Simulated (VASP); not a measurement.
# GaWSe2N (an interface model) in VASP: single point with r2SCAN+rVV10

Aim: the single point of GaWSe2N (an interface model) with r2SCAN+rVV10.

All numbers are computed with VASP 6.6.1; they aren't measurements. Logs are shortened: lines on timing, memory, paths and dates and some standing lists are left out, and cuts for length are marked.

### Step 1. The crystal as given

The cell holds a interface, 5 atoms: a = 3.238 Å, b = 3.238 Å, c = 21.560 Å, α = 90.00°, β = 90.00°, γ = 120.00°.

The cell was built by a generator and needn't be a form met in nature.

### Step 2. Single point, r2SCAN+rVV10

File POSCAR:

```
GaWSe2N
1.0
    3.2384901340      0.0000000000      0.0000000000
   -1.6192450670      2.8046147259      0.0000000000
    0.0000000000      0.0000000000     21.5600000000
Se W Ga N
2 1 1 1
Direct
    0.6666666667      0.3333333333      0.3461359219
    0.6666666667      0.3333333333      0.5026962856
    0.3333333333      0.6666666667      0.4243569499
    0.0000000000      0.0000000000      0.6539774505
    0.3333333333      0.6666666667      0.6544660451
```

File INCAR.step1:

```
SYSTEM = GaWSe2N
ALGO     = Normal         ! electronic algorithm
DIPOL    = 0.5 0.5 0.516
EDIFF    = 1E-4           ! SCF threshold, eV
ENCUT    = 520            ! plane-wave cutoff, eV
GGA      = PE             ! functional
IDIPOL   = 3            
ISMEAR   = 0              ! smearing method
LASPH    = .True.         ! aspherical terms in the spheres
LCHARG   = .False.        ! write CHGCAR
LDIPOL   = .True.       
LREAL    = .False.        ! projectors in reciprocal space
LWAVE    = .True.         ! write WAVECAR
NBANDS   = 30             ! bands
NELM     = 100            ! most SCF steps
PREC     = Accurate       ! precision mode
SIGMA    = 0.04           ! smearing width, eV
```

File INCAR.step2:

```
SYSTEM = GaWSe2N
ALGO     = Normal         ! electronic algorithm
BPARAM   = 11.95        
CPARAM   = 0.0093       
DIPOL    = 0.5 0.5 0.516
EDIFF    = 1E-6           ! SCF threshold, eV
ENCUT    = 520            ! plane-wave cutoff, eV
IDIPOL   = 3            
ISIF     = 2              ! what is computed and relaxed
ISMEAR   = 0              ! smearing method
ISTART   = 1            
IVDW_NL  = 2            
LASPH    = .True.         ! aspherical terms in the spheres
LCHARG   = .True.         ! write CHGCAR
LDIPOL   = .True.       
LELF     = .True.         ! ELF
LMIXTAU  = .True.       
LREAL    = .False.        ! projectors in reciprocal space
LUSE_VDW = .True.       
LVACPOTAV= .True.       
LVHAR    = .True.       
LWAVE    = .False.        ! write WAVECAR
METAGGA  = R2SCAN         ! meta-GGA
NBANDS   = 30             ! bands
NELM     = 100            ! most SCF steps
PREC     = Accurate       ! precision mode
SIGMA    = 0.04           ! smearing width, eV
```

File KPOINTS:

```
k-points
0
Gamma
  12 12 1
  0 0 0
```

Potentials or basis: VASP PAW PBE potentials, release 64 (Se, W_sv, Ga_d, N).

Command:

```console
cat potpaw_PBE.64/Se/POTCAR potpaw_PBE.64/W_sv/POTCAR potpaw_PBE.64/Ga_d/POTCAR potpaw_PBE.64/N/POTCAR > POTCAR
cp INCAR.step1 INCAR
mpirun -np 1 vasp_std > vasp.out
cp INCAR.step2 INCAR
mpirun -np 1 vasp_std > vasp.out
```

OUTCAR:

```text
SYSTEM = GaWSe2N
   BPARAM = 11.95
   EDIFF = 1E-6
   ENCUT = 520
   ISIF = 2
   ISMEAR = 0
   ISTART = 1
   IVDW_NL = 2
   LASPH = .True.
   LREAL = .False.
   METAGGA = R2SCAN
   NELM = 100
   PREC = Accurate

 ion  position               nearest neighbor table
   1  0.667  0.333  0.346-   3 2.52   3 2.52   3 2.52
   2  0.667  0.333  0.503-   3 2.52   3 2.52   3 2.52
   3  0.333  0.667  0.424-   1 2.52   1 2.52   1 2.52   2 2.52   2 2.52   2 2.52
   4  0.000  0.000  0.654-   5 1.87   5 1.87   5 1.87
   5  0.333  0.667  0.654-   4 1.87   4 1.87   4 1.87

  LATTYP: Found a hexagonal cell.
 ALAT       =     3.2384901340
 C/A-ratio  =     6.6574234004

  Lattice vectors:

 A1 = (   3.2384901340,   0.0000000000,   0.0000000000)
 A2 = (  -1.6192450670,   2.8046147259,   0.0000000000)
 A3 = (   0.0000000000,   0.0000000000,  21.5600000000)

Analysis of symmetry for initial positions (statically):
=====================================================================
 Subroutine PRICEL returns:
 Original cell was already a primitive cell.

 Routine SETGRP: Setting up the symmetry group for a
 hexagonal supercell.

 Subroutine GETGRP returns: Found  6 space group operations
 (whereof  6 operations were pure point group operations)
 out of a pool of 24 trial point group operations.

The static configuration has the point symmetry C_3v.

Analysis of symmetry for dynamics (positions and initial velocities):
=====================================================================
 Subroutine PRICEL returns:
 Original cell was already a primitive cell.

 Routine SETGRP: Setting up the symmetry group for a
 hexagonal supercell.

 Subroutine GETGRP returns: Found  6 space group operations
 (whereof  6 operations were pure point group operations)
 out of a pool of 24 trial point group operations.

The dynamic configuration has the point symmetry C_3v.

 Subroutine INISYM returns: Found  6 space group operations
 (whereof  6 operations are pure point group operations),
 and found     1 'primitive' translations

----------------------------------------------------------------------------------------

                                     Primitive cell

  volume of cell :     195.8234

  direct lattice vectors                    reciprocal lattice vectors
     3.238490134  0.000000000  0.000000000     0.308785872  0.178277606  0.000000000
    -1.619245067  2.804614726  0.000000000     0.000000000  0.356555213  0.000000000
     0.000000000  0.000000000 21.560000000     0.000000000  0.000000000  0.046382189

  length of vectors
     3.238490134  3.238490134 21.560000000     0.356555213  0.356555213  0.046382189

  position of ions in fractional coordinates (direct lattice)
     0.666666667  0.333333333  0.346135922
     0.666666667  0.333333333  0.502696286
     0.333333333  0.666666667  0.424356950
     0.000000000  0.000000000  0.653977451
     0.333333333  0.666666667  0.654466045

  ion indices of the primitive-cell ions
   primitive index   ion index
                 1           1
                 2           2
                 3           3
                 4           4
                 5           5

----------------------------------------------------------------------------------------

 KPOINTS: k-points

Automatic generation of k-mesh.
 Grid dimensions read from file:
 generate k-points for:   12   12    1

 Generating k-lattice:

  Cartesian coordinates                     Fractional coordinates (reciprocal lattice)
     0.025732156  0.014856467  0.000000000     0.083333333  0.000000000  0.000000000
     0.000000000  0.029712934  0.000000000     0.000000000  0.083333333  0.000000000
     0.000000000  0.000000000  0.046382189     0.000000000  0.000000000  1.000000000

  Length of vectors
     0.029712934  0.029712934  0.046382189

  Shift w.r.t. Gamma in fractional coordinates (k-lattice)
     0.000000000  0.000000000  0.000000000

 Subroutine IBZKPT returns following result:
 ===========================================

 Found     19 irreducible k-points:

 Following reciprocal coordinates:
            Coordinates               Weight
  0.000000  0.000000  0.000000      1.000000
  0.083333 -0.000000  0.000000      6.000000
  0.166667  0.000000  0.000000      6.000000
  0.250000 -0.000000  0.000000      6.000000
  0.333333 -0.000000  0.000000      6.000000
  0.416667 -0.000000  0.000000      6.000000
[... 11 lines left out ...]
  0.333333  0.250000  0.000000     12.000000
  0.333333  0.333333  0.000000      2.000000
   k-points           NKPTS =     19   k-points in BZ     NKDIM =     19   number of bands    NBANDS=     30
   number of dos      NEDOS =    301   number of ions     NIONS =      5
   total plane-waves  NPLWV =  92160
   dimension x,y,z NGX =    24 NGY =   24 NGZ =  160
   dimension x,y,z NGXF=    48 NGYF=   48 NGZF=  320
   ions per type =               2   1   1   1
   NGX,Y,Z   is equivalent  to a cutoff of  12.32, 12.32, 12.34 a.u.
   NGXF,Y,Z  is equivalent  to a cutoff of  24.64, 24.64, 24.67 a.u.
 SYSTEM =  GaWSe2N
   PREC   = accura    normal or accurate (medium, high low for compatibility)
   ISTART =      1    job   : 0-new  1-cont  2-samecut
   ICHARG =      0    charge: 1-file 2-atom 10-const
   ISPIN  =      1    spin polarized calculation?
   LNONCOLLINEAR =      F non collinear calculations
   LSORBIT =      F    spin-orbit coupling
   LASPH  =      T    aspherical Exc in radial PAW
   ENCUT  =  520.0 eV  38.22 Ry    6.18 a.u.   6.02  6.02 40.09*2*pi/ulx,y,z
   NELM   =    100;   NELMIN=  2; NELMDL=  0     # of ELM steps
   EDIFF  = 0.1E-05   stopping-criterion for ELM
   LREAL  =      F    real-space projection
   EDIFFG = 0.1E-04   stopping-criterion for IOM
   NSW    =      0    number of steps for IOM
   IBRION =     -1    ionic relax: 0-MD 1-quasi-New 2-CG
   NFREE  =      0    steps in history (QN), initial steepest desc. (CG)
   ISIF   =      2    stress and relaxation
   ISYM   =      2    0-nonsym 1-usesym 2-fastsym
   POTIM  = 0.5000    time-step for ionic-motion
   TEBEG  =    0.0;   TEEND  =   0.0 temperature during run
   PSTRESS=    0.0 pullay stress
   NELECT =      44.0000    total number of electrons
   NUPDOWN=      -1.0000    fix difference up-down
   EMIN   =  10.00;   EMAX   =-10.00  energy-range for DOS
   EFERMI =   0.00;   METHOD = LEGACY
   ISMEAR =     0;   SIGMA  =   0.04  broadening in eV -4-tet -1-fermi 0-gaus
   EFERMI_NEDOS =   21; number of points for ismear=-14 and -15
   IALGO  =     38    algorithm
   IMIX   =      4    mixing-type and parameters
     AMIX     =   0.40;   BMIX     =  1.00
     AMIX_MAG =   1.60;   BMIX_MAG =  1.00
  volume/ion in A,a.u.               =      39.16       264.30
  Fermi-wavevector in a.u.,A,eV,Ry     =   0.995262  1.880773 13.477210  0.990547
  Thomas-Fermi vector in A             =   2.127270
   LORBIT       =      0    0 simple, 1 ext, 2 COOP (PROOUT), +10 PAW based schemes
   METAGGA = R2SCAN    functional components
   LHFCALC =     F    Hartree Fock is set to
   AEXX    =    0.0000 exact exchange contribution
   IVDW_NL    =     2    kernel type
   BPARAM     =11.9500
   IVDW    =     0    specifies the selected vdW correction
   LEPSILON=     F    determine dielectric tensor
   LRPA    =     F    only Hartree local field effects (RPA)
 non-spin polarized calculation
 Gauss-broadening in eV      SIGMA  =   0.04
  energy-cutoff  :      520.00
  volume of cell :      195.82
 maximum number of plane-waves:      5352
   NGX = 13   NGY = 13   NGZ = 81

 dipolmoment           0.000000      0.000000      0.000058 electrons x Angstroem

 number of electron      43.9999992 magnetization

 dipolmoment           0.000000      0.000000     -0.000272 electrons x Angstroem

 Free energy of the ion-electron system (eV)
  ---------------------------------------------------
  ext. energy  EPLUGINS =         0.00000000
  ---------------------------------------------------
  free energy    TOTEN  =      -101.49262120 eV

  energy without entropy =     -101.49262120  energy(sigma->0) =     -101.49262120

 E-fermi :  -0.3666     XC(G=0):  -5.5636

 val. band max:       -0.6661458259   @ k =   0.3333   0.3333   0.0000
 cond. band min:       1.1364637211   @ k =   0.1667   0.1667   0.0000
 fundamental gap:      1.8026095470
 Fermi energy:        -0.3666220234

 k-point     1 :       0.0000    0.0000    0.0000
  band No.  band energies     occupation
      1     -76.5486      2.00000
      2     -40.1869      2.00000
      3     -40.0008      2.00000
      4     -40.0008      2.00000
      5     -16.8705      2.00000
      6     -16.2859      2.00000
[... 22 lines left out ...]
     29       4.4851      0.00000
     30       5.3265      0.00000

 k-point     2 :       0.0833   -0.0000    0.0000
  band No.  band energies     occupation
      1     -76.5476      2.00000
      2     -40.1830      2.00000
      3     -40.0210      2.00000
      4     -40.0055      2.00000
      5     -16.8174      2.00000
      6     -16.1695      2.00000
[... 22 lines left out ...]
     29       4.6630      0.00000
     30       5.6314      0.00000

 k-point     3 :       0.1667    0.0000    0.0000
  band No.  band energies     occupation
      1     -76.5448      2.00000
      2     -40.1722      2.00000
      3     -40.0758      2.00000
      4     -40.0183      2.00000
      5     -16.6763      2.00000
      6     -15.8347      2.00000
[... 22 lines left out ...]
     29       5.0471      0.00000
     30       5.9846      0.00000

 k-point     4 :       0.2500   -0.0000    0.0000
  band No.  band energies     occupation
      1     -76.5411      2.00000
      2     -40.1575      2.00000
      3     -40.1499      2.00000
      4     -40.0357      2.00000
      5     -16.4964      2.00000
      6     -15.3278      2.00000
[... 22 lines left out ...]
     29       5.6112      0.00000
     30       6.3220      0.00000

 k-point     5 :       0.3333   -0.0000    0.0000
  band No.  band energies     occupation
      1     -76.5373      2.00000
      2     -40.2230      2.00000
      3     -40.1428      2.00000
      4     -40.0531      2.00000
      5     -16.3384      2.00000
      6     -14.7422      2.00000
[... 22 lines left out ...]
     29       6.0255      0.00000
     30       6.4918      0.00000
[... 361 lines left out ...]
     29       6.0039      0.00000
     30       7.7002      0.00000

 k-point    17 :       0.2500    0.2500    0.0000
  band No.  band energies     occupation
      1     -76.5336      2.00000
      2     -40.2408      2.00000
      3     -40.1280      2.00000
      4     -40.1264      2.00000
      5     -16.1902      2.00000
      6     -14.7230      2.00000
[... 22 lines left out ...]
     29       6.3829      0.00000
     30       7.1747      0.00000

 k-point    18 :       0.3333    0.2500    0.0000
  band No.  band energies     occupation
      1     -76.5322      2.00000
      2     -40.2442      2.00000
      3     -40.1561      2.00000
      4     -40.1226      2.00000
      5     -16.1427      2.00000
      6     -14.7162      2.00000
[... 22 lines left out ...]
     29       6.4687      0.00000
     30       7.1228      0.00000

 k-point    19 :       0.3333    0.3333    0.0000
  band No.  band energies     occupation
      1     -76.5317      2.00000
      2     -40.2203      2.00000
      3     -40.1923      2.00000
      4     -40.1207      2.00000
      5     -16.1235      2.00000
      6     -14.7191      2.00000
[... 22 lines left out ...]
     29       6.2826      0.00000
     30       7.2711      0.00000

------------------------ aborting loop because EDIFF is reached ----------------------------------------

  FORCE on cell =-STRESS in cart. coord.  units (eV):
  Direction    XX          YY          ZZ          XY          YZ          ZX
  --------------------------------------------------------------------------------------
  -------------------------------------------------------------------------------------
  Total        0.2467939      0.2467939      0.2636370     -0.0000000      0.0000000      0.0000000
  in kB        2.0192053      2.0192053      2.1570111     -0.0000000      0.0000000      0.0000000
  external PRESSURE =       2.0651406 kB  Pullay stress =       0.0000000 kB

 VOLUME and BASIS-vectors are now :
 -----------------------------------------------------------------------------
  energy-cutoff  :      520.00
  volume of cell :      195.82
      direct lattice vectors                 reciprocal lattice vectors
     3.238490134  0.000000000  0.000000000     0.308785872  0.178277606  0.000000000
    -1.619245067  2.804614726  0.000000000     0.000000000  0.356555213  0.000000000
     0.000000000  0.000000000 21.560000000     0.000000000  0.000000000  0.046382189

 POSITION                                       TOTAL-FORCE (eV/Angst)
 -----------------------------------------------------------------------------------
      1.61925      0.93487      7.46269        -0.000000      0.000000     -0.081741
      1.61925      0.93487     10.83813        -0.000000      0.000000      0.094303
     -0.00000      1.86974      9.14914        -0.000000      0.000000      0.002423
      0.00000      0.00000     14.09975        -0.000000     -0.000000     -0.022614
     -0.00000      1.86974     14.11029         0.000000     -0.000000      0.007629
 -----------------------------------------------------------------------------------
    total drift:                                0.000024     -0.000014     -0.026134

  FREE ENERGIE OF THE ION-ELECTRON SYSTEM (eV)
  ---------------------------------------------------
  free  energy   TOTEN  =      -101.4926211957 eV

  energy  without entropy=     -101.4926211957  energy(sigma->0) =     -101.49262120

 vacuum level on the upper side and lower side of the slab         4.622         4.627
```

Wall time 7.6 min (1 thread of Intel Xeon Platinum 8559C (Emerald Rapids), shared host); peak memory 0.73 GiB.

Results:

```yaml
Free_energy: -101.4926 eV
Largest_force: 0.094 eV/Å
Band_gap_on_the_k_mesh: 1.80 eV, indirect (least direct gap 1.98 eV)
Ionisation_potential_of_the_upper_face: 5.29 eV
```

Forces in eV/Å, atoms in the order of the input:
```
Se   0.000  0.000 -0.082
Se   0.000  0.000  0.094
W    0.000  0.000  0.002
Ga   0.000  0.000 -0.023
N    0.000  0.000  0.008
```

Caveat: the PAW data sets were made with another functional, which shifts forces and pressure a little; spin-orbit coupling is left out, which moves the levels of the heavy elements. r2SCAN opens gaps a little over a GGA but as a rule still falls short of measured ones.
